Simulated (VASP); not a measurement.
Bulk C (diamond), without surfaces, in a cell oriented as a (001) film. It is strained in the plane along a face diagonal of the cubic cell, with the other in-plane axis held at its unstrained length and the normal axis and ions relaxed with LDA. Gaps from mBJ in VASP (PAW), over mesh and path in this cell's folded zone.

```csv
strain (%),gap (eV)
-1,4.910
+1,4.768
```

Task: Take the line through the two rows and predict the gap at +2 %.

Result: The slope is -0.071 eV per cent, which gives 4.839 + (-0.071)(+2) = 4.70 eV. The run gave 4.56 eV, clearly below the line, so the dependence isn't linear over this range; another valley or band may have taken over.

The compound is C in the diamond structure.
